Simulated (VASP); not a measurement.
All values below come from LDA (Ceperley-Alder, Perdew-Zunger), VASP's LDA PAW potentials (set 64) (plane waves; VASP).

VASP input:

File POSCAR:
```
CdTe
1
    4.3975168497     0.0000000000     0.0000000000
    0.0000000000     4.3975168497     0.0000000000
    0.0000000000     0.0000000000     6.5523536449
Cd Te
2 2
Direct
  0.0000000000   0.0000000000   0.0000000000
  0.5000000000   0.5000000000   0.5000000000
  0.5000000000   0.0000000000   0.2500000000
  0.0000000000   0.5000000000   0.7500000000
```

**INCAR**
```
# general
SYSTEM               =  CdTe
PREC                 =  Accurate
ENCUT                =  500
LREAL                =  .FALSE.
LASPH                =  .TRUE.

# electronic loop
EDIFF                =  1E-6
NELM                 =  100
ALGO                 =  Normal
LMAXMIX              =  4

# smearing
ISMEAR               =  0
SIGMA                =  0.05

# ions
IBRION               =  2
NSW                  =  30
ISIF                 =  3
EDIFFG               =  -0.01

# output
LWAVE                =  .FALSE.
LCHARG               =  .FALSE.

# other
LATTICE_CONSTRAINTS  =  .FALSE. .FALSE. .TRUE.
```

### KPOINTS
```
K-points
0
G
5 5 4
0 0 0
```

POTCAR, in this order: Cd Te (LDA.64 set). Program: vasp_std.

What VASP printed:

OSZICAR:
```
       N       E                     dE             d eps       ncg     rms          rms(c)
DAV:   1     0.228950280643E+03    0.22895E+03   -0.16220E+04   792   0.140E+03
DAV:   2    -0.911980502484E+00   -0.22986E+03   -0.22437E+03   906   0.334E+02
DAV:   3    -0.123849820566E+02   -0.11473E+02   -0.11446E+02   942   0.770E+01
DAV:   4    -0.125276682785E+02   -0.14269E+00   -0.14266E+00  1014   0.763E+00
DAV:   5    -0.125290488390E+02   -0.13806E-02   -0.13805E-02   960   0.754E-01    0.959E+00
DAV:   6    -0.120805931847E+02    0.44846E+00   -0.10761E+00   890   0.118E+01    0.735E+00
DAV:   7    -0.120394950985E+02    0.41098E-01   -0.40386E-01   828   0.366E+00    0.219E+00
DAV:   8    -0.120341026747E+02    0.53924E-02   -0.43742E-02   846   0.248E+00    0.893E-01
DAV:   9    -0.120336564309E+02    0.44624E-03   -0.47568E-03   900   0.687E-01    0.243E-01
DAV:  10    -0.120335079891E+02    0.14844E-03   -0.61374E-04   840   0.254E-01    0.782E-02
DAV:  11    -0.120334999911E+02    0.79981E-05   -0.22047E-04   884   0.143E-01    0.232E-02
DAV:  12    -0.120334991021E+02    0.88897E-06   -0.19603E-05   858   0.505E-02    0.146E-02
DAV:  13    -0.120334998947E+02   -0.79266E-06   -0.19385E-06   676   0.904E-03
   1 F= -.12033500E+02 E0= -.12033500E+02  d E =-.120335E+02
       N       E                     dE             d eps       ncg     rms          rms(c)
DAV:   1    -0.121246843176E+02   -0.91185E-01   -0.26167E+00   852   0.157E+01    0.217E+00
DAV:   2    -0.120562283118E+02    0.68456E-01   -0.19427E-01   858   0.594E+00    0.823E-01
DAV:   3    -0.120471482977E+02    0.90800E-02   -0.16889E-02   852   0.112E+00    0.652E-01
DAV:   4    -0.120442317657E+02    0.29165E-02   -0.34001E-03   842   0.489E-01    0.105E-01
DAV:   5    -0.120440704143E+02    0.16135E-03   -0.61002E-04   894   0.282E-01    0.760E-02
DAV:   6    -0.120440731869E+02   -0.27726E-05   -0.80800E-05   858   0.841E-02    0.327E-02
DAV:   7    -0.120440673598E+02    0.58271E-05   -0.27159E-05   882   0.650E-02    0.586E-03
DAV:   8    -0.120440675740E+02   -0.21418E-06   -0.22896E-06   558   0.148E-02
   2 F= -.12044068E+02 E0= -.12044068E+02  d E =-.105677E-01
       N       E                     dE             d eps       ncg     rms          rms(c)
DAV:   1    -0.120641925052E+02   -0.20125E-01   -0.61630E-01   858   0.758E+00    0.104E+00
DAV:   2    -0.120480291829E+02    0.16163E-01   -0.45955E-02   846   0.286E+00    0.391E-01
DAV:   3    -0.120458802015E+02    0.21490E-02   -0.40360E-03   866   0.546E-01    0.307E-01
DAV:   4    -0.120452166316E+02    0.66357E-03   -0.78850E-04   834   0.237E-01    0.495E-02
DAV:   5    -0.120451791398E+02    0.37492E-04   -0.14512E-04   882   0.138E-01    0.363E-02
DAV:   6    -0.120451798058E+02   -0.66596E-06   -0.20567E-05   840   0.427E-02    0.148E-02
DAV:   7    -0.120451785591E+02    0.12466E-05   -0.63870E-06   738   0.314E-02    0.281E-03
DAV:   8    -0.120451786023E+02   -0.43166E-07   -0.47727E-07   420   0.713E-03
   3 F= -.12045179E+02 E0= -.12045179E+02  d E =-.116787E-01
```

OUTCAR:
```
------------------------ aborting loop because EDIFF is reached ----------------------------------------
  FORCE on cell =-STRESS in cart. coord.  units (eV):
  Direction    XX          YY          ZZ          XY          YZ          ZX
  --------------------------------------------------------------------------------------
  Total        1.2869307      1.2869307     -0.0280761      0.0000000      0.0000000      0.0000000
  in kB       15.9406015     15.9406015     -0.3477658      0.0000000      0.0000000      0.0000000
  external PRESSURE =      10.5111458 kB  Pullay stress =       0.0000000 kB
  volume of cell :      129.35
      direct lattice vectors                 reciprocal lattice vectors
     4.397516850  0.000000000  0.000000000     0.227401062  0.000000000  0.000000000
     0.000000000  4.397516850  0.000000000     0.000000000  0.227401062  0.000000000
     0.000000000  0.000000000  6.688766205     0.000000000  0.000000000  0.149504403
  FREE ENERGIE OF THE ION-ELECTRON SYSTEM (eV)
  ---------------------------------------------------
  free  energy   TOTEN  =       -12.0451786023 eV

  energy  without entropy=      -12.0451786023  energy(sigma->0) =      -12.04517860

 reached required accuracy - stopping structural energy minimisation
```
(Selected blocks of OUTCAR.)

### CONTCAR
```
CdTe
   1.00000000000000
     4.3975168496999997    0.0000000000000000    0.0000000000000000
     0.0000000000000000    4.3975168496999997    0.0000000000000000
     0.0000000000000000    0.0000000000000000    6.6887662051519756
  Cd              Te
     2     2
Direct
     0.0000000000000000    0.0000000000000000    0.0000000000000000
     0.5000000000000000    0.5000000000000000    0.5000000000000000
     0.5000000000000000    0.0000000000000000    0.2500000000000000
     0.0000000000000000    0.5000000000000000    0.7500000000000000
```

Energy and stress use the plane-wave basis of the starting cell.

The compound is CdTe in the zinc blende structure. This cell is a film held at an in-plane strain of -3 % and -3 %. Symmetry was kept, so distortions that lower it aren't found.
